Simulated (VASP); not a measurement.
# Sc12H (a cell with a defect) in VASP: notebook

Runs on Sc12H (a cell with a defect). Level: PBEsol. Tasks: single point.

All numbers are computed with VASP 6.6.1; they aren't measurements. Logs are shortened: lines on timing, memory, paths and dates and some standing lists are left out, and cuts for length are marked.

## Step 1: The cell of the first run

The cell holds a defect, 13 atoms: a = 6.620 Å, b = 9.930 Å, c = 5.276 Å, α = 90.00°, β = 90.00°, γ = 120.00°.

## Step 2: Single point, PBEsol

The input, INCAR:

```
PREC     = Accurate       # precision mode
ENCUT    = 520            # plane-wave cutoff, eV
EDIFF    = 1E-6           # SCF threshold, eV
ISMEAR   = -1             # smearing method
SIGMA    = 0.1            # smearing width, eV
LREAL    = False          # projectors in reciprocal space
LASPH    = True           # aspherical terms in the spheres
NELM     = 60             # most SCF steps
ALGO     = Normal         # electronic algorithm
ISIF     = 2              # what is computed and relaxed
LWAVE    = False          # write WAVECAR
LCHARG   = False          # write CHGCAR
GGA      = PS             # functional
NBANDS   = 78             # bands
```

The input, KPOINTS:

```
regular mesh
0
Gamma
  2 1 2
```

The input, POSCAR:

```
Sc12H
1.0
    6.6200000000      0.0000000000      0.0000000000
   -4.9650000000      8.5996320000      0.0000000000
    0.0000000000      0.0000000000      5.2761400000
Sc H
12 1
Direct
    0.0128454939      0.0080235991     -0.0247908509
    0.1939257334      0.2292423676      0.4983378000
    0.0092843143      0.3330840203      0.0276338384
    0.1444154297      0.5515468569      0.5174616291
   -0.0428157302      0.6758428733      0.0210381074
    0.1770601875      0.8992826670      0.5189210294
    0.5036494989      0.0151983248     -0.0167925794
    0.6769996605      0.1976712492      0.4809955763
    0.5127591501      0.3382005183     -0.0109170720
    0.6617754936      0.5590239210      0.4877050268
    0.4924362429      0.6524930369     -0.0192944084
    0.6597807030      0.8778747742      0.5317523796
    0.4936077792      0.6403994962      0.6459836168
```

Potentials or basis: VASP PAW PBE potentials, release 64 (Sc_sv, H).

The run is started by

```
$ cat potpaw_PBE.64/Sc_sv/POTCAR potpaw_PBE.64/H/POTCAR > POTCAR
$ mpirun -np 1 vasp_std > vasp.out
```

OUTCAR:

```text
PREC = Accurate
   ENCUT = 520
   EDIFF = 1E-6
   ISMEAR = -1
   LREAL = False
   LASPH = True
   NELM = 60
   ISIF = 2
   GGA = PS

 ion  position               nearest neighbor table
   1  0.013  0.008  0.975-   6 3.05  12 3.10   5 3.14   2 3.16   7 3.21   3 3.25   9 3.29   2 3.35
                             7 3.41   6 3.43
   2  0.194  0.229  0.498-   1 3.16   3 3.16   9 3.17  10 3.19   6 3.22   9 3.25   8 3.28   1 3.35
                             8 3.37   4 3.38   3 3.41
   3  0.009  0.333  0.028-   8 3.07   2 3.16  11 3.19   4 3.20   1 3.25   7 3.26   4 3.29   9 3.31
                             9 3.32   2 3.41
   4  0.144  0.552  0.517-  13 2.13  11 3.16   3 3.20  10 3.24   3 3.29   8 3.33  12 3.33   6 3.35
                             2 3.38   5 3.38  10 3.39   5 3.41
   5  0.957  0.676  0.021-  11 2.98  10 2.99   1 3.14   9 3.17   6 3.27  10 3.29   6 3.29   4 3.38
                             4 3.41
   6  0.177  0.899  0.519-   1 3.05   7 3.08   8 3.16   2 3.22   5 3.27   5 3.29  12 3.31  12 3.32
                             4 3.35   7 3.39  10 3.40   1 3.43
   7  0.504  0.015  0.983-   8 3.07   6 3.08   8 3.09  12 3.16   9 3.18   1 3.21   3 3.26   6 3.39
                             1 3.41
   8  0.677  0.198  0.481-   3 3.07   7 3.07   7 3.09  12 3.13   6 3.16   2 3.28   4 3.33   2 3.37
                             9 3.37
   9  0.513  0.338  0.989-   2 3.17   5 3.17   7 3.18  11 3.19  10 3.25   2 3.25  10 3.26   1 3.29
                             3 3.31   3 3.32   8 3.37
  10  0.662  0.559  0.488-  13 1.87   5 2.99  11 3.15  12 3.18   2 3.19  11 3.21   4 3.24   9 3.25
                             9 3.26   5 3.29   4 3.39   6 3.40
  11  0.492  0.652  0.981-  13 1.77   5 2.98  12 3.06  10 3.15   4 3.16   9 3.19   3 3.19  10 3.21

  12  0.660  0.878  0.532-  13 2.13  11 3.06   1 3.10   8 3.13   7 3.16  10 3.18   6 3.31   6 3.32
                             4 3.33
  13  0.494  0.640  0.646-  11 1.77  10 1.87  12 2.13   4 2.13

  LATTYP: Found a simple monoclinic cell.
 ALAT       =     6.6200000000
 B/A-ratio  =     0.7970000000
 C/A-ratio  =     1.3228756170
 COS(beta)  =    -0.1889822420

  Lattice vectors:

 A1 = (   6.6200000000,   0.0000000000,   0.0000000000)
 A2 = (   0.0000000000,   0.0000000000,   5.2761400000)
 A3 = (  -1.6550000000,  -8.5996320000,   0.0000000000)

Analysis of symmetry for initial positions (statically):
=====================================================================
 Subroutine PRICEL returns:
 Original cell was already a primitive cell.

 Routine SETGRP: Setting up the symmetry group for a
 simple monoclinic supercell.

 Subroutine GETGRP returns: Found  1 space group operations
 (whereof  1 operations were pure point group operations)
 out of a pool of  4 trial point group operations.

The static configuration has the point symmetry C_1 .

Analysis of symmetry for dynamics (positions and initial velocities):
=====================================================================
 Subroutine PRICEL returns:
 Original cell was already a primitive cell.

 Routine SETGRP: Setting up the symmetry group for a
 simple monoclinic supercell.

 Subroutine GETGRP returns: Found  1 space group operations
 (whereof  1 operations were pure point group operations)
 out of a pool of  4 trial point group operations.

The dynamic configuration has the point symmetry C_1 .

 Subroutine INISYM returns: Found  1 space group operations
 (whereof  1 operations are pure point group operations),
 and found     1 'primitive' translations

----------------------------------------------------------------------------------------

                                     Primitive cell

  volume of cell :     300.3683

  direct lattice vectors                    reciprocal lattice vectors
     6.620000000  0.000000000  0.000000000     0.151057402  0.087213034  0.000000000
    -4.965000000  8.599632000  0.000000000     0.000000000  0.116284046  0.000000000
     0.000000000  0.000000000  5.276140000     0.000000000  0.000000000  0.189532499

  length of vectors
     6.620000000  9.929999775  5.276140000     0.174426065  0.116284046  0.189532499

  position of ions in fractional coordinates (direct lattice)
     0.012845494  0.008023599  0.975209149
     0.193925733  0.229242368  0.498337800
     0.009284314  0.333084020  0.027633838
[... 32 lines left out ...]
 Grid dimensions read from file:
 generate k-points for:    2    1    2

 Generating k-lattice:

  Cartesian coordinates                     Fractional coordinates (reciprocal lattice)
     0.075528701  0.043606517  0.000000000     0.500000000  0.000000000  0.000000000
     0.000000000  0.116284046  0.000000000     0.000000000  1.000000000  0.000000000
     0.000000000  0.000000000  0.094766250     0.000000000  0.000000000  0.500000000

  Length of vectors
     0.087213032  0.116284046  0.094766250

  Shift w.r.t. Gamma in fractional coordinates (k-lattice)
     0.000000000  0.000000000  0.000000000

 Subroutine IBZKPT returns following result:
 ===========================================

 Found      4 irreducible k-points:

 Following reciprocal coordinates:
            Coordinates               Weight
  0.000000  0.000000  0.000000      1.000000
  0.500000  0.000000  0.000000      1.000000
  0.000000  0.000000  0.500000      1.000000
  0.500000  0.000000  0.500000      1.000000
   k-points           NKPTS =      4   k-points in BZ     NKDIM =      4   number of bands    NBANDS=     78
   number of dos      NEDOS =    301   number of ions     NIONS =     13
   total plane-waves  NPLWV = 160000
   dimension x,y,z NGX =    50 NGY =   80 NGZ =   40
   dimension x,y,z NGXF=   100 NGYF=  160 NGZF=   80
   ions per type =              12   1
   NGX,Y,Z   is equivalent  to a cutoff of  12.56, 13.39, 12.60 a.u.
   NGXF,Y,Z  is equivalent  to a cutoff of  25.11, 26.79, 25.21 a.u.
 SYSTEM =  unknown system
   PREC   = accura    normal or accurate (medium, high low for compatibility)
   ISTART =      0    job   : 0-new  1-cont  2-samecut
   ICHARG =      2    charge: 1-file 2-atom 10-const
   ISPIN  =      1    spin polarized calculation?
   LNONCOLLINEAR =      F non collinear calculations
   LSORBIT =      F    spin-orbit coupling
   LASPH  =      T    aspherical Exc in radial PAW
   ENCUT  =  520.0 eV  38.22 Ry    6.18 a.u.  12.31 18.46  9.81*2*pi/ulx,y,z
   NELM   =     60;   NELMIN=  2; NELMDL= -5     # of ELM steps
   EDIFF  = 0.1E-05   stopping-criterion for ELM
   LREAL  =      F    real-space projection
   EDIFFG = 0.1E-04   stopping-criterion for IOM
   NSW    =      0    number of steps for IOM
   IBRION =     -1    ionic relax: 0-MD 1-quasi-New 2-CG
   NFREE  =      0    steps in history (QN), initial steepest desc. (CG)
   ISIF   =      2    stress and relaxation
   ISYM   =      2    0-nonsym 1-usesym 2-fastsym
   POTIM  = 0.5000    time-step for ionic-motion
   TEBEG  =    0.0;   TEEND  =   0.0 temperature during run
   PSTRESS=    0.0 pullay stress
   NELECT =     133.0000    total number of electrons
   NUPDOWN=      -1.0000    fix difference up-down
   EMIN   =  10.00;   EMAX   =-10.00  energy-range for DOS
   EFERMI =   0.00;   METHOD = LEGACY
   ISMEAR =    -1;   SIGMA  =   0.10  broadening in eV -4-tet -1-fermi 0-gaus
   EFERMI_NEDOS =   21; number of points for ismear=-14 and -15
   IALGO  =     38    algorithm
   IMIX   =      4    mixing-type and parameters
     AMIX     =   0.40;   BMIX     =  1.00
     AMIX_MAG =   1.60;   BMIX_MAG =  1.00
  volume/ion in A,a.u.               =      23.11       155.92
  Fermi-wavevector in a.u.,A,eV,Ry     =   1.247788  2.357977 21.183915  1.556974
  Thomas-Fermi vector in A             =   2.381904
   LORBIT       =      0    0 simple, 1 ext, 2 COOP (PROOUT), +10 PAW based schemes
   GGA     = PS    functional components
   LHFCALC =     F    Hartree Fock is set to
   AEXX    =    0.0000 exact exchange contribution
   IVDW    =     0    specifies the selected vdW correction
   LEPSILON=     F    determine dielectric tensor
   LRPA    =     F    only Hartree local field effects (RPA)
 non-spin polarized calculation
  energy-cutoff  :      520.00
  volume of cell :      300.37
 maximum number of plane-waves:      8104
 NGX is ok and might be reduce to    50
   NGX = 25   NGY = 37   NGZ = 19

 number of electron     132.9999999 magnetization

 Free energy of the ion-electron system (eV)
  ---------------------------------------------------
  ext. energy  EPLUGINS =         0.00000000
  ---------------------------------------------------
  free energy    TOTEN  =       -82.60588713 eV

  energy without entropy =      -81.86819363  energy(sigma->0) =      -82.23704038

 E-fermi :   3.5746     XC(G=0):  -9.9499

 val. band max:        3.5555583807   @ k =   0.5000   0.0000   0.5000
 cond. band min:       3.6103463338   @ k =   0.0000   0.0000   0.5000
 fundamental gap:      0.0547879531
 Fermi energy:         3.5746432854

 k-point     1 :       0.0000    0.0000    0.0000
  band No.  band energies     occupation
      1     -45.8177      2.00000
      2     -45.7232      2.00000
      3     -45.7076      2.00000
      4     -45.6682      2.00000
      5     -45.6514      2.00000
      6     -45.6164      2.00000
[... 313 lines left out ...]
     77       4.4872      0.00022
     78       4.5326      0.00014

------------------------ aborting loop because EDIFF is reached ----------------------------------------

  FORCE on cell =-STRESS in cart. coord.  units (eV):
  Direction    XX          YY          ZZ          XY          YZ          ZX
  --------------------------------------------------------------------------------------
  -------------------------------------------------------------------------------------
  Total       -3.8411602     -2.0026716     -1.4853387     -0.8613920     -0.0671008     -0.6715907
  in kB      -20.4889090    -10.6823341     -7.9228588     -4.5947009     -0.3579183     -3.5822926
  external PRESSURE =     -13.0313673 kB  Pullay stress =       0.0000000 kB

 VOLUME and BASIS-vectors are now :
 -----------------------------------------------------------------------------
  energy-cutoff  :      520.00
  volume of cell :      300.37
      direct lattice vectors                 reciprocal lattice vectors
     6.620000000  0.000000000  0.000000000     0.151057402  0.087213034  0.000000000
    -4.965000000  8.599632000  0.000000000     0.000000000  0.116284046  0.000000000
     0.000000000  0.000000000  5.276140000     0.000000000  0.000000000  0.189532499

 POSITION                                       TOTAL-FORCE (eV/Angst)
 -----------------------------------------------------------------------------------
      0.04520      0.06900      5.14534        -0.360631      0.098511      0.814517
      0.14560      1.97140      2.62930        -0.295820     -0.225584     -0.016118
     -1.59230      2.86440      0.14580        -0.222190      0.085224     -0.479499
     -1.78240      4.74310      2.73020         0.422163      0.036621      0.118069
      2.98100      5.81200      0.11100         1.220539      0.031561     -0.358654
     -3.29280      7.73350      2.73790         0.063335     -0.396992     -0.438295
      3.25870      0.13070      5.18754         0.176828     -0.767157      0.370955
      3.50030      1.69990      2.53780        -0.275978      0.819852      0.345839
      1.71530      2.90840      5.21854         0.173682     -0.041559      0.047303
      1.60540      4.80740      2.57320         0.489384     -0.451735      0.120828
      0.02030      5.61120      5.17434        -0.754963      0.324498      1.653461
      0.00910      7.54940      2.80560         0.135486     -0.010800     -0.810785
      0.08810      5.50720      3.40830        -0.771833      0.497560     -1.367620
 -----------------------------------------------------------------------------------
    total drift:                               -0.000364      0.000309      0.000661

  FREE ENERGIE OF THE ION-ELECTRON SYSTEM (eV)
  ---------------------------------------------------
  free  energy   TOTEN  =       -82.6058871301 eV

  energy  without entropy=      -81.8681936269  energy(sigma->0) =      -82.23704038
```

It took 2.6 min on 1 thread of Intel Xeon Platinum 8488C (Sapphire Rapids), shared host; peak memory 0.4 GiB.

What came out:

- Free energy: -82.6059 eV
- Pressure: -1.3 GPa
- Largest force: 1.846 eV/Å

Forces in eV/Å, atoms in the order of the input:
```
Sc  -0.361  0.099  0.815
Sc  -0.296 -0.226 -0.016
Sc  -0.222  0.085 -0.479
Sc   0.422  0.037  0.118
Sc   1.221  0.032 -0.359
Sc   0.063 -0.397 -0.438
Sc   0.177 -0.767  0.371
Sc  -0.276  0.820  0.346
Sc   0.174 -0.042  0.047
Sc   0.489 -0.452  0.121
Sc  -0.755  0.324  1.653
Sc   0.135 -0.011 -0.811
H   -0.772  0.498 -1.368
```

Stress tensor (GPa, compression positive):
```
-2.05 -0.46 -0.36
-0.46 -1.07 -0.04
-0.36 -0.04 -0.79
```

Caveat: the k points lie up to 0.73 Å⁻¹ apart; the PAW data sets were made with another functional, which shifts forces and pressure a little.

(Continued in part 2 of 2.)
